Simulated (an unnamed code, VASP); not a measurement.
## Two plane-wave programs on MgCdSe2

POSCAR

```
MgCdSe2
1.0
    4.4932834515      0.0000000000      0.0000000000
   -2.2466417257      3.8912976154      0.0000000000
    0.0000000000      0.0000000000      6.6328977634
Mg Cd Se
1 1 2
Direct
    0.3333333333      0.6666666667     -0.0133059452
    0.6666666667      0.3333333333      0.4909724887
    0.3333333333      0.6666666667      0.3778118757
    0.6666666667      0.3333333333      0.8945215808
```

File INCAR.step1:

```
SYSTEM = MgCdSe2
ALGO = Normal ; EDIFF = 1E-4
ENCUT = 520 ; GGA = PE
ISMEAR = 0 ; LASPH = .True.
LCHARG = .False. ; LREAL = .False.
LWAVE = .True. ; NBANDS = 21
NELM = 100 ; PREC = Accurate
SIGMA = 0.01
```

Contents of INCAR.step2:

```
SYSTEM = MgCdSe2
ALGO = Normal ; EDIFF = 1E-6
ENCUT = 520 ; ISIF = 2
ISMEAR = 0 ; ISTART = 1
LASPH = .True. ; LCHARG = .True.
LELF = .True. ; LMIXTAU = .True.
LREAL = .False. ; LVHAR = .True.
LWAVE = .False. ; METAGGA = R2SCAN
NBANDS = 21 ; NELM = 100
PREC = Accurate ; SIGMA = 0.01
```

KPOINTS

```
k-points
0
Gamma
  12 12 4
  0 0 0
```

Input for the unnamed code:

```yaml
crystal:
  lattice:
    - [4.4932834515, 0.0, 0.0]
    - [-2.2466417257, 3.8912976154, 0.0]
    - [0.0, 0.0, 6.6328977634]
  atoms:
    - { symbol: Mg, position: [0.3333333333, 0.6666666667, -0.0133059452] }
    - { symbol: Cd, position: [0.6666666667, 0.3333333333, 0.4909724887] }
    - { symbol: Se, position: [0.3333333333, 0.6666666667, 0.3778118757] }
    - { symbol: Se, position: [0.6666666667, 0.3333333333, 0.8945215808] }
kpoints:
  mp_grid: { grid: [12, 12, 4] }
  band_path:
    path:
      - [0.0, 0.0, 0.0]
      - [0.5, 0.0, 0.0]
      - [0.3333333333, 0.3333333333, 0.0]
      - [0.0, 0.0, 0.5]
      - [0.5, 0.0, 0.5]
      - [0.3333333333, 0.3333333333, 0.5]
    npoints: 1
hamiltonian:
  xc: r2scan
scf:
  occupations: { method: fixed }
  n_extra_bands: 5
output:
  forces: true
  stress: true
  eigenvalues: true
```

Change from the starting cell: epitaxial_xy strain +4.9%.

Alike in both runs: task single point; functional r2SCAN; k mesh 12 × 12 × 4; no spin polarisation.

|  | VASP | unnamed code |
| --- | --- | --- |
| version | VASP 6.6.1 | unnamed code |
| potentials or method | VASP PAW PBE potentials, release 64 (Mg, Cd, Se) | plane waves, PAW |
| plane-wave cutoff (eV) | 520 | 500 |
| occupations | gaussian, width 0.01 eV | fixed |
| valence electrons in the cell | 26 | 62 |

|  | VASP | unnamed code | unnamed code less VASP |
| --- | --- | --- | --- |
| gap on the k mesh at the Fermi level (eV) | 1.54 | 1.56 | +0.013 |
| pressure (GPa) | -2.4 | -2.4 | -0.01 |
| largest component of the traceless stress (GPa) | 2.46 | 2.43 | -0.030 |
| rms of the force components (eV/Å) | 0.015 | 0.000 | -0.0145 |

Atom by atom the forces differ by 0.015 eV/Å (rms over components). The two sets of potentials don't hold the same shells in valence.

Caveats: the PAW data sets were made with another functional, which shifts forces and pressure a little (VASP). A k mesh can miss the band edges.
